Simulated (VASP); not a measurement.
# Cs2ThCl6 (P1) in VASP: single point with r2SCAN

Aim: the single point of Cs2ThCl6 with r2SCAN.

Everything below comes from runs of VASP 6.6.1. Logs are shortened: lines on timing, memory, paths and dates and some standing lists are left out, and cuts for length are marked.

## 1. The cell of the first run

The typed cell holds 9 atoms: a = 7.826 Å, b = 7.813 Å, c = 6.233 Å, α = 90.32°, β = 89.16°, γ = 120.25°.

## 2. Single point, r2SCAN

File POSCAR:

```
Cs2ThCl6
1.0
    7.8261240300     -0.0135137800      0.0571896400
   -3.9247653700      6.7556827900     -0.0219006000
    0.0453524300      0.0061296800      6.2330093200
Th Cl Cs
1 6 2
Direct
    0.0018930000      0.0098760000      0.0121980000
    0.1918010000      0.8213420000      0.2348670000
    0.1970980000      0.3712700000      0.2668720000
    0.6392600000      0.8328490000      0.2534920000
    0.8314090000      0.1766450000      0.7480990000
    0.3717650000      0.1764480000      0.7327470000
    0.8521710000      0.6371090000      0.7384560000
    0.3431410000      0.6616170000      0.7378530000
    0.6574900000      0.3467290000      0.2723230000
```

File INCAR.step1:

```
SYSTEM = Cs2ThCl6
  PREC = Accurate
  ENCUT = 520
  ISMEAR = -1
  SIGMA = 0.0166
  LREAL = .False.
  LASPH = .True.
  NELM = 100
  NBANDS = 46
  GGA = PE
  ALGO = Normal
  EDIFF = 1E-4
  LWAVE = .True.
  LCHARG = .False.
```

File INCAR.step2:

```
SYSTEM = Cs2ThCl6
  PREC = Accurate
  ENCUT = 520
  EDIFF = 1E-7
  ISMEAR = -1
  SIGMA = 0.0166
  LREAL = .False.
  LASPH = .True.
  NELM = 100
  ALGO = Normal
  ISIF = 2
  LWAVE = .False.
  LCHARG = .False.
  METAGGA = R2SCAN
  LMIXTAU = .True.
  NBANDS = 46
  ISTART = 1
```

File KPOINTS:

```
Automatic mesh
0
Gamma
  3 3 3
  0 0.5 0
```

Potentials or basis: VASP PAW PBE potentials, release 64 (Th, Cl, Cs_sv).

Command:

```bash
cat potpaw_PBE.64/Th/POTCAR potpaw_PBE.64/Cl/POTCAR potpaw_PBE.64/Cs_sv/POTCAR > POTCAR
cp INCAR.step1 INCAR
mpirun -np 1 vasp_std > vasp.out
cp INCAR.step2 INCAR
mpirun -np 1 vasp_std > vasp.out
```

OUTCAR:

```text
SYSTEM = Cs2ThCl6
   PREC = Accurate
   ENCUT = 520
   EDIFF = 1E-7
   ISMEAR = -1
   LREAL = .False.
   LASPH = .True.
   NELM = 100
   ISIF = 2
   METAGGA = R2SCAN
   ISTART = 1

 ion  position               nearest neighbor table
   1  0.002  0.010  0.012-   5 2.83   4 2.86   3 2.92   2 2.93   6 3.03   7 3.05
   2  0.192  0.821  0.235-   1 2.93
   3  0.197  0.371  0.267-   1 2.92
   4  0.639  0.833  0.253-   1 2.86
   5  0.831  0.177  0.748-   1 2.83
   6  0.372  0.176  0.733-   1 3.03
   7  0.852  0.637  0.738-   1 3.05
   8  0.343  0.662  0.738-
   9  0.657  0.347  0.272-

  LATTYP: Found a triclinic cell.
 ALAT       =     9.9674381949
 B/A-ratio  =     1.3541973846
 C/A-ratio  =     0.6253539983
 COS(alpha) =     0.0019626419
 COS(beta)  =     0.6209583867
 COS(gamma) =     0.6796818696

  Lattice vectors:

 A1 = (   3.8794129400,  -6.7618124700,  -6.2111087200)
 A2 = (   0.0234067100, -13.4978518000,  -0.0133884400)
 A3 = (  -0.0453524300,  -0.0061296800,  -6.2330093200)

Analysis of symmetry for initial positions (statically):
=====================================================================
 Subroutine PRICEL returns:
 Original cell was already a primitive cell.

 Routine SETGRP: Setting up the symmetry group for a
 triclinic supercell.

 Subroutine GETGRP returns: Found  1 space group operations
 (whereof  1 operations were pure point group operations)
 out of a pool of  2 trial point group operations.

The static configuration has the point symmetry C_1 .

Analysis of symmetry for dynamics (positions and initial velocities):
=====================================================================
 Subroutine PRICEL returns:
 Original cell was already a primitive cell.

 Routine SETGRP: Setting up the symmetry group for a
 triclinic supercell.

 Subroutine GETGRP returns: Found  1 space group operations
 (whereof  1 operations were pure point group operations)
 out of a pool of  2 trial point group operations.

The dynamic configuration has the point symmetry C_1 .

 Subroutine INISYM returns: Found  1 space group operations
 (whereof  1 operations are pure point group operations),
 and found     1 'primitive' translations

----------------------------------------------------------------------------------------

                                     Primitive cell

  volume of cell :     329.1958

  direct lattice vectors                    reciprocal lattice vectors
     7.826124030 -0.013513780  0.057189640     0.127912820  0.074308673 -0.001003792
    -3.924765370  6.755682790 -0.021900600     0.000256935  0.148172318 -0.000147585
     0.045352430  0.006129680  6.233009320    -0.001172734 -0.000161178  0.160444839

  length of vectors
     7.826344652  7.813034801  6.233177328     0.147934026  0.148172614  0.160449205

  position of ions in fractional coordinates (direct lattice)
     0.001893000  0.009876000  0.012198000
     0.191801000  0.821342000  0.234867000
     0.197098000  0.371270000  0.266872000
     0.639260000  0.832849000  0.253492000
     0.831409000  0.176645000  0.748099000
     0.371765000  0.176448000  0.732747000
     0.852171000  0.637109000  0.738456000
     0.343141000  0.661617000  0.737853000
     0.657490000  0.346729000  0.272323000

  ion indices of the primitive-cell ions
   primitive index   ion index
                 1           1
                 2           2
                 3           3
                 4           4
                 5           5
                 6           6
                 7           7
                 8           8
                 9           9

----------------------------------------------------------------------------------------

 KPOINTS: Automatic mesh

Automatic generation of k-mesh.
 Grid dimensions read from file:
 generate k-points for:    3    3    3

 Generating k-lattice:

  Cartesian coordinates                     Fractional coordinates (reciprocal lattice)
     0.042637607  0.024769558 -0.000334597     0.333333333  0.000000000 -0.000000000
     0.000085645  0.049390773 -0.000049195     0.000000000  0.333333333 -0.000000000
    -0.000390911 -0.000053726  0.053481613     0.000000000  0.000000000  0.333333333

  Length of vectors
     0.049311342  0.049390871  0.053483068

  Shift w.r.t. Gamma in fractional coordinates (k-lattice)
     0.000000000  0.500000000  0.000000000

 Subroutine IBZKPT returns following result:
 ===========================================

 Found     14 irreducible k-points:

 Following reciprocal coordinates:
            Coordinates               Weight
  0.000000  0.166667 -0.000000      2.000000
  0.333333  0.166667 -0.000000      2.000000
 -0.333333  0.166667  0.000000      2.000000
  0.000000  0.500000 -0.000000      1.000000
  0.333333  0.500000 -0.000000      2.000000
  0.000000  0.166667  0.333333      2.000000
  0.333333  0.166667  0.333333      2.000000
 -0.333333  0.166667  0.333333      2.000000
  0.000000  0.500000  0.333333      2.000000
  0.333333  0.500000  0.333333      2.000000
 -0.333333  0.500000  0.333333      2.000000
  0.000000 -0.166667  0.333333      2.000000
  0.333333 -0.166667  0.333333      2.000000
 -0.333333 -0.166667  0.333333      2.000000
   k-points           NKPTS =     14   k-points in BZ     NKDIM =     14   number of bands    NBANDS=     46
   number of dos      NEDOS =    301   number of ions     NIONS =      9
   total plane-waves  NPLWV = 172800
   dimension x,y,z NGX =    60 NGY =   60 NGZ =   48
   dimension x,y,z NGXF=   120 NGYF=  120 NGZF=   96
   ions per type =               1   6   2
   NGX,Y,Z   is equivalent  to a cutoff of  12.75, 12.77, 12.80 a.u.
   NGXF,Y,Z  is equivalent  to a cutoff of  25.49, 25.53, 25.60 a.u.
 SYSTEM =  Cs2ThCl6
   PREC   = accura    normal or accurate (medium, high low for compatibility)
   ISTART =      1    job   : 0-new  1-cont  2-samecut
   ICHARG =      0    charge: 1-file 2-atom 10-const
   ISPIN  =      1    spin polarized calculation?
   LNONCOLLINEAR =      F non collinear calculations
   LSORBIT =      F    spin-orbit coupling
   LASPH  =      T    aspherical Exc in radial PAW
   ENCUT  =  520.0 eV  38.22 Ry    6.18 a.u.  14.55 14.53 11.59*2*pi/ulx,y,z
   NELM   =    100;   NELMIN=  2; NELMDL=  0     # of ELM steps
   EDIFF  = 0.1E-06   stopping-criterion for ELM
   LREAL  =      F    real-space projection
   EDIFFG = 0.1E-05   stopping-criterion for IOM
   NSW    =      0    number of steps for IOM
   IBRION =     -1    ionic relax: 0-MD 1-quasi-New 2-CG
   NFREE  =      0    steps in history (QN), initial steepest desc. (CG)
   ISIF   =      2    stress and relaxation
   ISYM   =      2    0-nonsym 1-usesym 2-fastsym
   POTIM  = 0.5000    time-step for ionic-motion
   TEBEG  =    0.0;   TEEND  =   0.0 temperature during run
   PSTRESS=    0.0 pullay stress
   NELECT =      72.0000    total number of electrons
   NUPDOWN=      -1.0000    fix difference up-down
   EMIN   =  10.00;   EMAX   =-10.00  energy-range for DOS
   EFERMI =   0.00;   METHOD = LEGACY
   ISMEAR =    -1;   SIGMA  =   0.02  broadening in eV -4-tet -1-fermi 0-gaus
   EFERMI_NEDOS =   21; number of points for ismear=-14 and -15
   IALGO  =     38    algorithm
   IMIX   =      4    mixing-type and parameters
     AMIX     =   0.40;   BMIX     =  1.00
     AMIX_MAG =   1.60;   BMIX_MAG =  1.00
  volume/ion in A,a.u.               =      36.58       246.84
  Fermi-wavevector in a.u.,A,eV,Ry     =   0.986357  1.863945 13.237115  0.972901
  Thomas-Fermi vector in A             =   2.117732
   LORBIT       =      0    0 simple, 1 ext, 2 COOP (PROOUT), +10 PAW based schemes
   METAGGA = R2SCAN    functional components
   LHFCALC =     F    Hartree Fock is set to
   AEXX    =    0.0000 exact exchange contribution
   IVDW    =     0    specifies the selected vdW correction
   LEPSILON=     F    determine dielectric tensor
   LRPA    =     F    only Hartree local field effects (RPA)
 non-spin polarized calculation
  energy-cutoff  :      520.00
  volume of cell :      329.20
 maximum number of plane-waves:      8902
 NGX is ok and might be reduce to    60
   NGX = 29   NGY = 29   NGZ = 23

 number of electron      71.9999996 magnetization

 Free energy of the ion-electron system (eV)
  ---------------------------------------------------
  ext. energy  EPLUGINS =         0.00000000
  ---------------------------------------------------
  free energy    TOTEN  =      -180.44567092 eV

  energy without entropy =     -180.44567092  energy(sigma->0) =     -180.44567092

 E-fermi :  -0.6551     XC(G=0):  -8.1569

 val. band max:       -1.0554134733   @ k =  -0.3333   0.1667   0.3333
 cond. band min:       2.3921776359   @ k =   0.0000   0.1667   0.3333
 fundamental gap:      3.4475911092
 Fermi energy:        -0.6550857379

 k-point     1 :       0.0000    0.1667   -0.0000
  band No.  band energies     occupation
      1     -41.1243      2.00000
      2     -20.5722      2.00000
      3     -20.5475      2.00000
      4     -18.4611      2.00000
      5     -18.4473      2.00000
      6     -18.3961      2.00000
[... 38 lines left out ...]
     45       3.5280      0.00000
     46       3.6339      0.00000

 k-point     2 :       0.3333    0.1667   -0.0000
  band No.  band energies     occupation
      1     -41.1243      2.00000
      2     -20.5714      2.00000
      3     -20.5481      2.00000
      4     -18.4610      2.00000
      5     -18.4479      2.00000
      6     -18.3958      2.00000
[... 38 lines left out ...]
     45       3.6816      0.00000
     46       3.7715      0.00000

 k-point     3 :      -0.3333    0.1667    0.0000
  band No.  band energies     occupation
      1     -41.1243      2.00000
      2     -20.5717      2.00000
      3     -20.5479      2.00000
      4     -18.4608      2.00000
      5     -18.4476      2.00000
      6     -18.3963      2.00000
[... 38 lines left out ...]
     45       3.6151      0.00000
     46       3.7205      0.00000

 k-point     4 :       0.0000    0.5000   -0.0000
  band No.  band energies     occupation
      1     -41.1243      2.00000
      2     -20.5713      2.00000
      3     -20.5481      2.00000
      4     -18.4613      2.00000
      5     -18.4476      2.00000
      6     -18.3957      2.00000
[... 430 lines left out ...]
     45       3.6084      0.00000
     46       3.7138      0.00000

 k-point    13 :       0.3333   -0.1667    0.3333
  band No.  band energies     occupation
      1     -41.1243      2.00000
      2     -20.5702      2.00000
      3     -20.5470      2.00000
      4     -18.4618      2.00000
      5     -18.4469      2.00000
      6     -18.3975      2.00000
[... 38 lines left out ...]
     45       3.6535      0.00000
     46       3.7977      0.00000

 k-point    14 :      -0.3333   -0.1667    0.3333
  band No.  band energies     occupation
      1     -41.1243      2.00000
      2     -20.5700      2.00000
      3     -20.5470      2.00000
      4     -18.4621      2.00000
      5     -18.4474      2.00000
      6     -18.3969      2.00000
[... 38 lines left out ...]
     45       3.7067      0.00000
     46       3.8207      0.00000

------------------------ aborting loop because EDIFF is reached ----------------------------------------

  FORCE on cell =-STRESS in cart. coord.  units (eV):
  Direction    XX          YY          ZZ          XY          YZ          ZX
  --------------------------------------------------------------------------------------
  -------------------------------------------------------------------------------------
  Total      -10.4634588     -9.3805955     -9.2892108      0.8341475     -0.8384014      0.5689141
  in kB      -50.9250559    -45.6548225    -45.2100582      4.0597482     -4.0804519      2.7688725
  external PRESSURE =     -47.2633122 kB  Pullay stress =       0.0000000 kB

 VOLUME and BASIS-vectors are now :
 -----------------------------------------------------------------------------
  energy-cutoff  :      520.00
  volume of cell :      329.20
      direct lattice vectors                 reciprocal lattice vectors
     7.826124030 -0.013513780  0.057189640     0.127912820  0.074308673 -0.001003792
    -3.924765370  6.755682790 -0.021900600     0.000256935  0.148172318 -0.000147585
     0.045352430  0.006129680  6.233009320    -0.001172734 -0.000161178  0.160444839

 POSITION                                       TOTAL-FORCE (eV/Angst)
 -----------------------------------------------------------------------------------
     -0.02339      0.06677      0.07592         0.646566     -0.247322     -0.385503
     -1.71186      5.54757      1.45691        -1.462760      0.817760     -0.788634
      0.09747      2.50715      1.66656        -0.091986     -1.577968     -1.104948
      1.74569      5.61938      1.59834         1.400833      0.692594     -0.906618
      5.84735      1.18671      4.70659         1.244261     -0.696055      1.017015
      2.25019      1.19149      4.58462        -1.401878     -0.587869      1.156933
      4.20218      4.29712      4.63759        -0.337834      1.532977      1.082363
      0.12224      4.46956      4.60418        -0.108559      0.091442      0.036149
      3.79712      2.33518      1.72740         0.111357     -0.025559     -0.106758
 -----------------------------------------------------------------------------------
    total drift:                                0.000062      0.000281     -0.000784

  FREE ENERGIE OF THE ION-ELECTRON SYSTEM (eV)
  ---------------------------------------------------
  free  energy   TOTEN  =      -180.4456709250 eV

  energy  without entropy=     -180.4456709249  energy(sigma->0) =     -180.44567092
```

Wall time 8.1 min (1 thread of Intel Xeon 6975P-C (Granite Rapids), shared host); peak memory 0.57 GiB.

What came out:

| Property | Result |
| --- | --- |
| Free energy | -180.4457 eV |
| Pressure | -4.7 GPa |
| Largest force | 1.929 eV/Å |
| Band gap on the k mesh | 3.45 eV |

Forces on the atoms (eV/Å):
```
Th   0.647 -0.247 -0.386
Cl  -1.463  0.818 -0.789
Cl  -0.092 -1.578 -1.105
Cl   1.401  0.693 -0.907
Cl   1.244 -0.696  1.017
Cl  -1.402 -0.588  1.157
Cl  -0.338  1.533  1.082
Cs  -0.109  0.091  0.036
Cs   0.111 -0.026 -0.107
```

Levels at points of the mesh, in eV from the valence-band top:
```csv
k point,band 33,band 34,band 35,band 36,band 37,band 38,band 39,band 40
"(0.00, 0.50, 0.00)",-0.44,-0.36,-0.23,-0.09,3.46,3.57,3.60,3.62
```

Caveat: the cell stands under tension; the PAW data sets were made with another functional, which shifts forces and pressure a little; spin-orbit coupling is left out, which moves the levels of the heavy elements; a shifted mesh leaves out Γ, where band edges can lie. A k mesh can miss the band edges.
